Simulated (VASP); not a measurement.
Computed with PBE GGA with D3 dispersion (zero damping), VASP's PBE PAW potentials (set 64) (plane waves; VASP).

VASP input:

**POSCAR**
```
TaC
1
    0.0000000000     2.2039252002     2.2039252002
    2.2039252002     0.0000000000     2.2039252002
    2.2039252002     2.2039252002     0.0000000000
Ta C
1 1
Direct
  0.0000000000   0.0000000000   0.0000000000
  0.5000000000   0.5000000000   0.5000000000
```

**INCAR**
```
SYSTEM = TaC
PREC = Accurate
ENCUT = 520
EDIFF = 1E-7
NELM = 100
ALGO = Normal
LREAL = .FALSE.
LASPH = .TRUE.
ISMEAR = 1
SIGMA = 0.1
GGA = PE
IVDW = 11
LMAXMIX = 6
LWAVE = .FALSE.
LCHARG = .FALSE.
ISIF = 2
```

**KPOINTS**
```
Automatic mesh
0
Gamma
14 14 14
0 0 0
```

POTCAR, in this order: Ta_pv C (PBE.64 set). Program: vasp_std.

Unless said otherwise, spin-orbit coupling is left out, though it shifts the bands of the heavy elements here.

Task: What does the run give for the energy per atom (σ→0), dispersion energy, pressure, band gap (on the k-mesh)?

Result: 
* **energy per atom (σ→0)**: -11.436 eV/atom
* **dispersion energy**: -0.729 eV
* **band gap (on the k-mesh)**: none (metal, semimetal or under 0.01 eV)
* **pressure**: 11.04 GPa

OSZICAR:
```
...
DAV:   8    -0.221441591647E+02    0.23583E-01   -0.57806E-02  2496   0.231E+00    0.385E-01
DAV:   9    -0.221430389034E+02    0.11203E-02   -0.98236E-03  2629   0.654E-01    0.184E-01
DAV:  10    -0.221428230772E+02    0.21583E-03   -0.15542E-03  2560   0.380E-01    0.296E-02
DAV:  11    -0.221428117981E+02    0.11279E-04   -0.50605E-05  2656   0.806E-02    0.178E-02
DAV:  12    -0.221428091045E+02    0.26936E-05   -0.81788E-06  2670   0.300E-02    0.744E-03
DAV:  13    -0.221428088677E+02    0.23685E-06   -0.24056E-07  2152   0.623E-03    0.789E-04
DAV:  14    -0.221428088678E+02   -0.19054E-09   -0.97750E-09  1234   0.108E-03
   1 F= -.22871996E+02 E0= -.22871852E+02  d E =-.432589E-03
```

The compound is TaC in the rock salt structure. This cell is one point of a volume scan, at 0.97 of the reference volume. The electron count is odd and the run is not spin-polarised, which forces a metal.
